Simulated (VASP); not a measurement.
# MgCd5O6 in VASP: single point with PBE

Aim: the single point of MgCd5O6 with PBE.

All numbers are computed with VASP 6.6.1; they aren't measurements. Logs are shortened: lines on timing, memory, paths and dates and some standing lists are left out, and cuts for length are marked.

**1. The cell of the first run**

The typed cell holds 12 atoms: a = 3.349 Å, b = 3.340 Å, c = 14.029 Å, α = 90.00°, β = 90.00°, γ = 90.01°.

**2. Single point, PBE**

INCAR reads:

```
SYSTEM = MgCd5O6
  PREC = Accurate
  ENCUT = 520
  EDIFF = 1E-6
  ISMEAR = 0
  SIGMA = 0.2
  LREAL = .False.
  LASPH = .True.
  NELM = 100
  ALGO = Normal
  ISIF = 2
  LWAVE = .False.
  LCHARG = .False.
  GGA = PE
  NBANDS = 61
```

KPOINTS reads:

```
Automatic mesh
0
Gamma
  6 6 2
  0 0 0
```

POSCAR reads:

```
MgCd5O6
1.0
    3.3489439330     -0.0002314406      0.0000457909
   -0.0003746058      3.3395892550      0.0000018243
   -0.0005258202     -0.0007026736     14.0288384554
Mg Cd O
1 5 6
Direct
    0.5421420875      0.4997360952      0.4999987820
    0.0052212850     -0.0000529755      0.6603694239
    0.5013529647      0.4999882573      0.8277520593
    0.0010131279     -0.0000467488      0.0000017848
    0.5013479054      0.4999374848      0.1722315679
    0.0052496846     -0.0000715810      0.3396370026
    0.0007000765     -0.0000240266      0.8291642454
    0.5008842193      0.4999842059     -0.0000042981
    0.0006972740     -0.0000098866      0.1708591471
    0.4971580998      0.5000738434      0.3473424628
   -0.0528846108      0.0003858127      0.5000001755
    0.4971178860      0.5000995194      0.6526476467
```

Potentials or basis: VASP PAW PBE potentials, release 64 (Mg, Cd, O).

Launch:

```sh
$ cat potpaw_PBE.64/Mg/POTCAR potpaw_PBE.64/Cd/POTCAR potpaw_PBE.64/O/POTCAR > POTCAR
$ mpirun -np 1 vasp_std > vasp.out
```

OUTCAR:

```text
SYSTEM = MgCd5O6
   PREC = Accurate
   ENCUT = 520
   EDIFF = 1E-6
   ISMEAR = 0
   LREAL = .False.
   LASPH = .True.
   NELM = 100
   ISIF = 2
   GGA = PE

 ion  position               nearest neighbor table
   1  0.542  0.500  0.500-  12 2.15  10 2.15  11 2.15  11 2.15  11 2.60  11 2.60   6 3.20   2 3.20
                             2 3.20   6 3.20   6 3.33   2 3.33   6 3.33   2 3.33
   2  0.005  1.000  0.660-  11 2.26  12 2.35  12 2.35   7 2.37  12 2.39  12 2.39   1 3.20   1 3.20
                             3 3.33   3 3.33   1 3.33   1 3.33   3 3.34   3 3.34
   3  0.501  0.500  0.828-   7 2.36   7 2.36   7 2.37   7 2.37   8 2.42  12 2.46   2 3.33   2 3.33
                             2 3.34   2 3.34   4 3.38   4 3.38   4 3.38   4 3.38
   4  0.001  1.000  0.000-   8 2.36   8 2.36   8 2.36   8 2.37   7 2.40   9 2.40   3 3.38   5 3.38
                             5 3.38   3 3.38   5 3.38   3 3.38   5 3.38   3 3.38
   5  0.501  0.500  0.172-   9 2.36   9 2.36   9 2.37   9 2.37   8 2.42  10 2.46   6 3.33   6 3.33
                             6 3.34   6 3.34   4 3.38   4 3.38   4 3.38   4 3.38
   6  0.005  1.000  0.340-  11 2.26  10 2.35  10 2.35   9 2.37  10 2.39  10 2.39   1 3.20   1 3.20
                             5 3.33   5 3.33   1 3.33   1 3.33   5 3.34   5 3.34
   7  0.001  1.000  0.829-   3 2.36   3 2.36   3 2.37   3 2.37   2 2.37   4 2.40
   8  0.501  0.500  1.000-   4 2.36   4 2.36   4 2.36   4 2.37   5 2.42   3 2.42
   9  0.001  1.000  0.171-   5 2.36   5 2.36   5 2.37   5 2.37   6 2.37   4 2.40
  10  0.497  0.500  0.347-   1 2.15   6 2.35   6 2.35   6 2.39   6 2.39   5 2.46
  11  0.947  0.000  0.500-   1 2.15   1 2.15   6 2.26   2 2.26   1 2.60   1 2.60
  12  0.497  0.500  0.653-   1 2.15   2 2.35   2 2.35   2 2.39   2 2.39   3 2.46

  LATTYP: Found a triclinic cell.
 ALAT       =     3.3395892760
 B/A-ratio  =     4.3182015651
 C/A-ratio  =     1.0028011425
 COS(alpha) =     0.0000188231
 COS(beta)  =     0.0001812797
 COS(gamma) =     0.2316260785

  Lattice vectors:

 A1 = (  -0.0003746058,   3.3395892550,   0.0000018243)
 A2 = (   0.0001512144,   3.3402919286, -14.0288366311)
 A3 = (  -3.3489439330,   0.0002314406,  -0.0000457909)

Analysis of symmetry for initial positions (statically):
=====================================================================
 Subroutine PRICEL returns:
 Original cell was already a primitive cell.

 Routine SETGRP: Setting up the symmetry group for a
 triclinic supercell.

 Subroutine GETGRP returns: Found  1 space group operations
 (whereof  1 operations were pure point group operations)
 out of a pool of  2 trial point group operations.

The static configuration has the point symmetry C_1 .

Analysis of symmetry for dynamics (positions and initial velocities):
=====================================================================
 Subroutine PRICEL returns:
 Original cell was already a primitive cell.

 Routine SETGRP: Setting up the symmetry group for a
 triclinic supercell.

 Subroutine GETGRP returns: Found  1 space group operations
 (whereof  1 operations were pure point group operations)
 out of a pool of  2 trial point group operations.

The dynamic configuration has the point symmetry C_1 .

 Subroutine INISYM returns: Found  1 space group operations
 (whereof  1 operations are pure point group operations),
 and found     1 'primitive' translations

----------------------------------------------------------------------------------------

                                     Primitive cell

  volume of cell :     156.8999

  direct lattice vectors                    reciprocal lattice vectors
     3.348943933 -0.000231441  0.000045791     0.298601597  0.000033494  0.000011194
    -0.000374606  3.339589255  0.000001824     0.000020694  0.299438024  0.000014999
    -0.000525820 -0.000702674 14.028838455    -0.000000975 -0.000000039  0.071281739

  length of vectors
     3.348943941  3.339589276 14.028838483     0.298601599  0.299438025  0.071281739

  position of ions in fractional coordinates (direct lattice)
     0.542142087  0.499736095  0.499998782
     0.005221285  0.999947025  0.660369424
     0.501352965  0.499988257  0.827752059
     0.001013128  0.999953251  0.000001785
     0.501347905  0.499937485  0.172231568
     0.005249685  0.999928419  0.339637003
     0.000700077  0.999975973  0.829164245
     0.500884219  0.499984206  0.999995702
     0.000697274  0.999990113  0.170859147
     0.497158100  0.500073843  0.347342463
     0.947115389  0.000385813  0.500000175
     0.497117886  0.500099519  0.652647647

  ion indices of the primitive-cell ions
[... 28 lines left out ...]

  Length of vectors
     0.049766933  0.049906338  0.035640869

  Shift w.r.t. Gamma in fractional coordinates (k-lattice)
     0.000000000  0.000000000  0.000000000

 Subroutine IBZKPT returns following result:
 ===========================================

 Found     40 irreducible k-points:

 Following reciprocal coordinates:
            Coordinates               Weight
  0.000000  0.000000  0.000000      1.000000
  0.166667 -0.000000  0.000000      2.000000
  0.333333 -0.000000  0.000000      2.000000
  0.500000 -0.000000  0.000000      1.000000
  0.000000  0.166667  0.000000      2.000000
  0.166667  0.166667  0.000000      2.000000
[... 16 lines left out ...]
  0.333333 -0.000000  0.500000      2.000000
  0.500000 -0.000000  0.500000      1.000000
 [... further k-points ...]
   k-points           NKPTS =     40   k-points in BZ     NKDIM =     40   number of bands    NBANDS=     61
   number of dos      NEDOS =    301   number of ions     NIONS =     12
   total plane-waves  NPLWV =  84672
   dimension x,y,z NGX =    28 NGY =   28 NGZ =  108
   dimension x,y,z NGXF=    56 NGYF=   56 NGZF=  216
   ions per type =               1   5   6
   NGX,Y,Z   is equivalent  to a cutoff of  13.90, 13.94, 12.80 a.u.
   NGXF,Y,Z  is equivalent  to a cutoff of  27.80, 27.88, 25.60 a.u.
 SYSTEM =  MgCd5O6
   PREC   = accura    normal or accurate (medium, high low for compatibility)
   ISTART =      0    job   : 0-new  1-cont  2-samecut
   ICHARG =      2    charge: 1-file 2-atom 10-const
   ISPIN  =      1    spin polarized calculation?
   LNONCOLLINEAR =      F non collinear calculations
   LSORBIT =      F    spin-orbit coupling
   LASPH  =      T    aspherical Exc in radial PAW
   ENCUT  =  520.0 eV  38.22 Ry    6.18 a.u.   6.23  6.21 26.08*2*pi/ulx,y,z
   NELM   =    100;   NELMIN=  2; NELMDL= -5     # of ELM steps
   EDIFF  = 0.1E-05   stopping-criterion for ELM
   LREAL  =      F    real-space projection
   EDIFFG = 0.1E-04   stopping-criterion for IOM
   NSW    =      0    number of steps for IOM
   IBRION =     -1    ionic relax: 0-MD 1-quasi-New 2-CG
   NFREE  =      0    steps in history (QN), initial steepest desc. (CG)
   ISIF   =      2    stress and relaxation
   ISYM   =      2    0-nonsym 1-usesym 2-fastsym
   POTIM  = 0.5000    time-step for ionic-motion
   TEBEG  =    0.0;   TEEND  =   0.0 temperature during run
   PSTRESS=    0.0 pullay stress
   NELECT =      98.0000    total number of electrons
   NUPDOWN=      -1.0000    fix difference up-down
   EMIN   =  10.00;   EMAX   =-10.00  energy-range for DOS
   EFERMI =   0.00;   METHOD = LEGACY
   ISMEAR =     0;   SIGMA  =   0.20  broadening in eV -4-tet -1-fermi 0-gaus
   EFERMI_NEDOS =   21; number of points for ismear=-14 and -15
   IALGO  =     38    algorithm
   IMIX   =      4    mixing-type and parameters
     AMIX     =   0.40;   BMIX     =  1.00
     AMIX_MAG =   1.60;   BMIX_MAG =  1.00
  volume/ion in A,a.u.               =      13.07        88.23
  Fermi-wavevector in a.u.,A,eV,Ry     =   1.399402  2.644487 26.644661  1.958327
  Thomas-Fermi vector in A             =   2.522465
   LORBIT       =      0    0 simple, 1 ext, 2 COOP (PROOUT), +10 PAW based schemes
   GGA     = PE    functional components
   LHFCALC =     F    Hartree Fock is set to
   AEXX    =    0.0000 exact exchange contribution
   IVDW    =     0    specifies the selected vdW correction
   LEPSILON=     F    determine dielectric tensor
   LRPA    =     F    only Hartree local field effects (RPA)
 non-spin polarized calculation
 Gauss-broadening in eV      SIGMA  =   0.20
  energy-cutoff  :      520.00
  volume of cell :      156.90
 maximum number of plane-waves:      4254
 NGX is ok and might be reduce to    28
   NGX = 13   NGY = 13   NGZ = 53

 number of electron      98.0000029 magnetization

 Free energy of the ion-electron system (eV)
  ---------------------------------------------------
  ext. energy  EPLUGINS =         0.00000000
  ---------------------------------------------------
  free energy    TOTEN  =       -49.97617102 eV

  energy without entropy =      -49.96738980  energy(sigma->0) =      -49.97178041

 E-fermi :   2.2172     XC(G=0): -11.3070

 val. band max:        2.0790412057   @ k =   0.0000   0.5000   0.5000
 cond. band min:       2.4383290093   @ k =  -0.0000   0.0000   0.5000
 fundamental gap:      0.3592878037
 Fermi energy:         2.2172284435

 k-point     1 :       0.0000    0.0000    0.0000
  band No.  band energies     occupation
      1     -15.3408      2.00000
      2     -15.1642      2.00000
      3     -15.0076      2.00000
      4     -14.8265      2.00000
      5     -14.7611      2.00000
      6     -14.2818      2.00000
[... 1525 lines left out ...]
     60      10.0365      0.00000
     61      11.1106      0.00000

 [... further k-points ...]

------------------------ aborting loop because EDIFF is reached ----------------------------------------

  FORCE on cell =-STRESS in cart. coord.  units (eV):
  Direction    XX          YY          ZZ          XY          YZ          ZX
  --------------------------------------------------------------------------------------
  -------------------------------------------------------------------------------------
  Total        1.0445490      1.0380169      0.9601600     -0.0027096      0.0024113      0.0012395
  in kB       10.6663731     10.5996709      9.8046376     -0.0276691      0.0246232      0.0126576
  external PRESSURE =      10.3568939 kB  Pullay stress =       0.0000000 kB

 VOLUME and BASIS-vectors are now :
 -----------------------------------------------------------------------------
  energy-cutoff  :      520.00
  volume of cell :      156.90
      direct lattice vectors                 reciprocal lattice vectors
     3.348943933 -0.000231441  0.000045791     0.298601597  0.000033494  0.000011194
    -0.000374606  3.339589255  0.000001824     0.000020694  0.299438024  0.000014999
    -0.000525820 -0.000702674 14.028838455    -0.000000975 -0.000000039  0.071281739

 POSITION                                       TOTAL-FORCE (eV/Angst)
 -----------------------------------------------------------------------------------
      1.81515      1.66844      7.01443         0.004372      0.002792     -0.000377
      0.01676      3.33895      9.26422        -0.001860      0.001173      0.026600
      1.67838      1.66906     11.61242        -0.000913     -0.000297     -0.007616
      0.00302      3.33943      0.00003        -0.000459      0.000417      0.000155
      1.67871      1.66935      2.41623        -0.000809      0.000651      0.009307
      0.01703      3.33911      4.76471        -0.001799      0.001010     -0.027519
      0.00153      3.33893     11.63221         0.000776      0.000372      0.001959
      1.67672      1.66892     14.02880         0.000234     -0.000349      0.000179
      0.00187      3.33944      2.39696         0.000810     -0.000460     -0.004339
      1.66458      1.66968      4.87283         0.008130     -0.001303      0.043015
      3.17157      0.00072      7.01447        -0.017015     -0.002583      0.000561
      1.66429      1.66955      9.15591         0.008533     -0.001423     -0.041924
 -----------------------------------------------------------------------------------
    total drift:                                0.000662     -0.000067     -0.000034

  FREE ENERGIE OF THE ION-ELECTRON SYSTEM (eV)
  ---------------------------------------------------
  free  energy   TOTEN  =       -49.9761710169 eV

  energy  without entropy=      -49.9673898036  energy(sigma->0) =      -49.97178041
```

It took 4.4 min on 1 thread of Intel Xeon 6975P-C (Granite Rapids), shared host; peak memory 0.45 GiB.

Results:

```
Free energy            : -49.9762 eV
Pressure               : 1.0 GPa
Largest force          : 0.044 eV/Å
Band gap on the k mesh : zero (band 49 reaches 2.08 eV, above the bottom of band 50 at 1.70 eV)
```

Forces in eV/Å, atoms in the order of the input:
```
Mg   0.004  0.003  0.000
Cd  -0.002  0.001  0.027
Cd  -0.001  0.000 -0.008
Cd   0.000  0.000  0.000
Cd  -0.001  0.001  0.009
Cd  -0.002  0.001 -0.028
O    0.001  0.000  0.002
O    0.000  0.000  0.000
O    0.001  0.000 -0.004
O    0.008 -0.001  0.043
O   -0.017 -0.003  0.001
O    0.009 -0.001 -0.042
```

Levels at points of the mesh, in eV from the Fermi level:
```
           k point  band 46  band 47  band 48  band 49  band 50  band 51  band 52  band 53
(0.00, 0.00, 0.00)    -1.74    -1.53    -1.19    -1.13    -0.52     1.78     2.13     3.29
(0.50, 0.00, 0.00)    -0.44    -0.41    -0.28    -0.28     4.04     4.29     4.34     4.54
(0.00, 0.50, 0.00)    -0.45    -0.40    -0.29    -0.29     4.03     4.27     4.34     4.50
(0.50, 0.50, 0.00)    -2.22    -2.07    -2.02    -1.97     3.48     3.56     4.46     4.93
(0.00, 0.00, 0.50)    -1.71    -1.69    -1.19    -1.13     0.22     0.74     3.05     3.16
(0.50, 0.00, 0.50)    -0.44    -0.28    -0.28    -0.15     3.98     4.18     4.39     4.66
(0.00, 0.50, 0.50)    -0.45    -0.30    -0.29    -0.14     3.98     4.15     4.39     4.64
(0.50, 0.50, 0.50)    -2.27    -2.07    -2.02    -1.96     3.55     3.84     4.19     4.34
```
